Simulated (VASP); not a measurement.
Calculation: PBE GGA, VASP's PBE PAW potentials (set 64) (plane waves; VASP).

VASP ran on this input.

### POSCAR
```
EuO
1
    0.0000000000     2.4888842370     2.4888842370
    2.4888842370     0.0000000000     2.4888842370
    2.4888842370     2.4888842370     0.0000000000
Eu O
1 1
Direct
  0.0000000000   0.0000000000   0.0000000000
  0.5000000000   0.5000000000   0.5000000000
```

**KPOINTS**
```
K-points
0
G
  8 8 8
```

**INCAR**
```
# general
SYSTEM  = EuO
PREC    = Accurate
ENCUT   = 600   # plane-wave cut-off (eV)
LREAL   = .False.   # projection in real space or not
LASPH   = .True.

# electronic loop
EDIFF   = 1E-7   # SCF stop (eV)
NELM    = 100
ALGO    = Normal
LMAXMIX = 6

# smearing
ISMEAR  = 0   # Gaussian
SIGMA   = 0.05   # width (eV)

# functional
GGA     = PE   # PBE

# ions
IBRION  = 2   # conjugate gradients
NSW     = 40
ISIF    = 3   # ions, shape and volume
EDIFFG  = -0.01   # ionic stop
PSTRESS = 10   # kbar

# output
LWAVE   = .False.
LCHARG  = .False.
```

POTCAR, in this order: Eu_2 O (PBE.64 set). Program: vasp_std.

The 4f electrons are frozen in the core of the lanthanide potential, so 4f levels, which can set the real gap, and their magnetism are missing.

**Question.** Estimate the energy per atom (σ→0), volume per atom, band gap (on the k-mesh).

**Answer.** 
The energy per atom (σ→0) is -6.611 eV/atom and the band gap (on the k-mesh) is 2.70 eV. The volume per atom comes out as 15.27 Å^3/atom.

OSZICAR:
```
...
DAV:   1    -0.132253456986E+02   -0.40267E-02   -0.49776E-02   877   0.241E+00    0.549E-01
DAV:   2    -0.132232631465E+02    0.20826E-02   -0.14062E-02   933   0.947E-01    0.110E-01
DAV:   3    -0.132229092666E+02    0.35388E-03   -0.13320E-03   978   0.428E-01    0.107E-01
DAV:   4    -0.132227914584E+02    0.11781E-03   -0.27355E-04   970   0.241E-01    0.439E-02
DAV:   5    -0.132227886638E+02    0.27946E-05   -0.15883E-05   775   0.412E-02    0.994E-03
DAV:   6    -0.132227877143E+02    0.94946E-06   -0.13718E-06  1016   0.160E-02    0.165E-03
DAV:   7    -0.132227876906E+02    0.23747E-07   -0.65929E-08   361   0.294E-03
   3 F= -.13032173E+02 E0= -.13032173E+02  d E =-.102293E-02
```

The compound is EuO in the rock salt structure. This run relaxes it under an external pressure of 1 GPa. Symmetry was kept, so distortions that lower it aren't found.
